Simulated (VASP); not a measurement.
# NdAs (F-43m) in VASP: a series of runs, part 2 of 2

VASP 6.6.1.

### Step 3. Electric field gradients, PBE, collinear spin, typed start (volume scaled by 0.9405, PAW files)

Contents of INCAR:

```
SYSTEM = NdAs
PREC     = Accurate       ! precision mode
ENCUT    = 520            ! plane-wave cutoff, eV
EDIFF    = 1E-8           ! SCF threshold, eV
ISMEAR   = -1             ! smearing method
SIGMA    = 0.08           ! smearing width, eV
LREAL    = .FALSE.        ! projectors in reciprocal space
LASPH    = .TRUE.         ! aspherical terms in the spheres
NELM     = 150            ! most SCF steps
ALGO     = Normal         ! electronic algorithm
ISIF     = 2              ! what is computed and relaxed
LWAVE    = .FALSE.        ! write WAVECAR
LCHARG   = .FALSE.        ! write CHGCAR
ISPIN    = 2              ! spin polarisation
MAGMOM   = 3 0            ! initial moments
LORBIT   = 11             ! projections on sites
LMAXMIX  = 6              ! l up to which the mixer works
GGA      = PE             ! functional
LEFG     = .TRUE.       
NBANDS   = 20             ! bands
```

Contents of KPOINTS:

```
regular mesh
0
G
  10 10 10
  0 0 0
```

Contents of POSCAR:

```
NdAs
1.0
    0.0000000000      3.2773385936      3.2773385936
    3.2773385936      0.0000000000      3.2773385936
    3.2773385936      3.2773385936      0.0000000000
Nd As
1 1
Direct
    0.0000000000      0.0000000000      0.0000000000
    0.2500000000      0.2500000000      0.2500000000
```

Potentials or basis: VASP PAW PBE potentials, release 64 (Nd, As).

Run with:

```
> cat potpaw_PBE.64/Nd/POTCAR potpaw_PBE.64/As/POTCAR > POTCAR
> mpirun -np 1 vasp_std > vasp.out
```

OUTCAR:

```text
SYSTEM = NdAs
   PREC = Accurate
   ENCUT = 520
   EDIFF = 1E-8
   ISMEAR = -1
   LREAL = .FALSE.
   LASPH = .TRUE.
   NELM = 150
   ISIF = 2
   ISPIN = 2
   LORBIT = 11
   GGA = PE

 ion  position               nearest neighbor table
   1  0.000  0.000  0.000-   2 2.84   2 2.84   2 2.84   2 2.84
   2  0.250  0.250  0.250-   1 2.84   1 2.84   1 2.84   1 2.84

  LATTYP: Found a face centered cubic cell.
 ALAT       =     6.5546771872

  Lattice vectors:

 A1 = (   0.0000000000,   3.2773385936,   3.2773385936)
 A2 = (   3.2773385936,   0.0000000000,   3.2773385936)
 A3 = (   3.2773385936,   3.2773385936,   0.0000000000)

Analysis of symmetry for initial positions (statically):
=====================================================================
 Subroutine PRICEL returns:
 Original cell was already a primitive cell.

 Routine SETGRP: Setting up the symmetry group for a
 face centered cubic supercell.

 Subroutine GETGRP returns: Found 24 space group operations
 (whereof 24 operations were pure point group operations)
 out of a pool of 48 trial point group operations.

The static configuration has the point symmetry T_d .

Analysis of symmetry for dynamics (positions and initial velocities):
=====================================================================
 Subroutine PRICEL returns:
 Original cell was already a primitive cell.

 Routine SETGRP: Setting up the symmetry group for a
[... 1291 lines left out ...]
  --------------------------------------------------------------------------------------
  -------------------------------------------------------------------------------------
  Total        1.0531992      1.0531992      1.0531992      0.0000000     -0.0000000      0.0000000
  in kB       23.9677440     23.9677440     23.9677440      0.0000000     -0.0000000      0.0000000
  external PRESSURE =      23.9677440 kB  Pullay stress =       0.0000000 kB

 VOLUME and BASIS-vectors are now :
 -----------------------------------------------------------------------------
  energy-cutoff  :      520.00
  volume of cell :       70.40
      direct lattice vectors                 reciprocal lattice vectors
     0.000000000  3.277338594  3.277338594    -0.152562815  0.152562815  0.152562815
     3.277338594  0.000000000  3.277338594     0.152562815 -0.152562815  0.152562815
     3.277338594  3.277338594  0.000000000     0.152562815  0.152562815 -0.152562815

 POSITION                                       TOTAL-FORCE (eV/Angst)
 -----------------------------------------------------------------------------------
      0.00000      0.00000      0.00000         0.000000      0.000000     -0.000000
      1.63867      1.63867      1.63867        -0.000000     -0.000000      0.000000
 -----------------------------------------------------------------------------------
    total drift:                               -0.000000     -0.000000      0.000000

  FREE ENERGIE OF THE ION-ELECTRON SYSTEM (eV)
  ---------------------------------------------------
  free  energy   TOTEN  =       -12.9115053381 eV

  energy  without entropy=      -12.7590204564  energy(sigma->0) =      -12.83526290

 Electric field gradients (V/A^2)
---------------------------------------------------------------------
 ion       V_xx      V_yy      V_zz      V_xy      V_xz      V_yz
---------------------------------------------------------------------
   1       0.000     0.000     0.000     0.001     0.001     0.001
   2      -0.000    -0.000    -0.000    -0.000    -0.000    -0.000
---------------------------------------------------------------------

 Electric field gradients after diagonalization (V/A^2)
 (convention: |V_zz| > |V_xx| > |V_yy|)
----------------------------------------------------------------------
 ion       V_xx      V_yy      V_zz     asymmetry (V_yy - V_xx)/ V_zz
----------------------------------------------------------------------
   1      -0.001    -0.001     0.001       0.000
   2       0.000     0.000    -0.001       0.000
----------------------------------------------------------------------

           NMR quadrupolar parameters

 Cq : quadrupolar parameter    Cq=e*Q*V_zz/h
 eta: asymmetry parameters     (V_yy - V_xx)/ V_zz
 Q  : nuclear electric quadrupole moment in mb (millibarn)
----------------------------------------------------------------------
 ion       Cq(MHz)       eta       Q (mb)
----------------------------------------------------------------------
   1       0.000       0.000       1.000
   2      -0.000       0.000       1.000
----------------------------------------------------------------------

 total charge

# of ion       s       p       d       f       tot
--------------------------------------------------
    1        1.995   5.409   0.515   3.188  11.107
    2        1.224   1.652   0.007   0.000   2.884
--------------------------------------------------
tot          3.219   7.062   0.522   3.188  13.991

 magnetization (x)

# of ion       s       p       d       f       tot
--------------------------------------------------
    1       -0.012  -0.121   0.022   3.052   2.940
    2       -0.005  -0.095   0.001   0.000  -0.098
--------------------------------------------------
tot         -0.018  -0.216   0.023   3.052   2.842
```

Run time: 3.4 min. Hardware: 1 thread of Intel Xeon Platinum 8488C (Sapphire Rapids), shared host; peak memory 0.32 GiB.

What came out:

```
Free energy                                           : -12.9115 eV
Pressure                                              : 2.4 GPa
Band gap on the k mesh                                : none (metal or under the smearing width)
Net moment                                            : 3.03 μB per cell
Site moments                                          : Nd +2.94; As -0.10 μB
Valence electrons inside the program's atomic spheres : Nd 11.11; As 2.88
```

Electric field gradients, principal values (V/Å²):
```
atom     Vxx     Vyy     Vzz
1 Nd  -0.001  -0.001   0.001
2 As   0.000   0.000  -0.001
```

Caveat: the magnetic or orbital state may not be the lowest; spin-orbit coupling is left out, which moves the levels of the heavy elements; without U or exact exchange the f levels are misplaced, which can shift volumes. The state reached can hang on the start; a lower one may exist.
